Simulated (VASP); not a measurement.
Input:

```
CELL_PARAMETERS angstrom
      0.00000     2.35548     2.35548
      2.35548     0.00000     2.35548
      2.35548     2.35548     0.00000
ATOMIC_POSITIONS crystal
  Zr 0.00000 0.00000 0.00000
  C  0.50000 0.50000 0.50000
```

Calculation: PBE GGA, VASP's PBE PAW potentials (set 64) (plane waves; VASP 6.6.1). Run with 600 eV cut-off, 12×12×12 Γ-centred mesh, first-order Methfessel-Paxton smearing of 0.10 eV, potentials Zr_sv C.

Stress in GPa, positive for a compressed cell; the cube axes lie along x, y and z, and the ions stay on their sites.

```csv
strain,σxx,σyy,σzz
none,-0.08,-0.08,-0.08
εyy = +1.0 %,-1.12,-4.38,-1.12
εzz = +0.5 %,-0.61,-0.61,-2.28
"εxx = +0.5 %, εyy = +0.5 %, εzz = +0.5 %",-3.30,-3.30,-3.30
"εxx = -1.5 %, εzz = -1.5 %",9.08,3.21,9.08
```

Question: Fit C11 and C12 to these rows, and predict the stress for εxx = +3.0 %, εyy = +3.0 %, εzz = +3.0 %.

Answer: Least squares on Δσ_i = −C11 ε_i − C12 (ε_j + ε_k) over all components shown gives C11 = 479 GPa and C12 = 110 GPa, and so σxx, σyy, σzz = -21.04, -21.04, -21.04 GPa. The run gave -16.50, -16.50, -16.50 GPa; the difference holds the non-linear terms and numerical noise.

Left out are shears, moved atoms, failed runs and, from the fit, strains over 2.5 %.

The compound is ZrC in the rock salt structure.
